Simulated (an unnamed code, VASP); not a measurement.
**Two plane-wave programs on TaGe2**

```
Ta Ge
1.0
     2.90839    0.00000    0.00000
    -1.45420    2.51874    0.00000
     0.00000    0.00000   30.64511
Ta Ge
1 2
Direct
  0.00000 0.00000 0.29368
  0.66667 0.33333 0.37048
  0.33333 0.66667 0.21689
```

Change from the starting cell: species swapped into a sheet of the EuAs2 type.

Alike in both runs: functional PBE; k mesh 18 × 18 × 1; occupations gaussian, width 0.1 eV; no spin polarisation.

The unnamed code relaxed the structure, and its values are those at the end. VASP's run is a single point on that final structure, the one shown.

|  | VASP | unnamed code |
| --- | --- | --- |
| version | VASP 6.6.1 | unnamed code |
| potentials or method | VASP PAW PBE potentials, release 64 (Ta_pv, Ge_d) | scalar-relativistic, plane waves, PAW |
| plane-wave cutoff (eV) | 520 | 420 |
| valence electrons in the cell | 39 | 41 |

The unnamed code gave:

- gap on the k mesh at the Fermi level (eV): none
- rms of the force components (eV/Å): 0.000

Q: Which values does VASP return?

A: gap on the k mesh at the Fermi level (eV): none; rms of the force components (eV/Å): 0.005.

A gap of «none» marks a metal or a gap that the smearing closes. The two sets of potentials don't hold the same shells in valence.

The runs have no spin-orbit coupling, so splittings on Ta are missing.

How long it took:

|  | unnamed code | VASP |
| --- | --- | --- |
| wall time | 8.8 min | not given |
| run on | 1 thread | 1 core |
| processor | Arm Neoverse N1 | Intel Xeon Platinum 8488C (Sapphire Rapids) |
| launch command | `dft run input.yaml --threads 1 --pin off --max-ram 2048MiB --backend cpu --events-out ev --progress --plain --runs-dir out` | `mpirun -np 1 vasp_std > vasp.out` |

Each time is that of a single run on a shared host, so it is rough. The unnamed code's time covers its whole relaxation, of 12 steps. The unnamed code was a development build. These times show the scale of the cost.
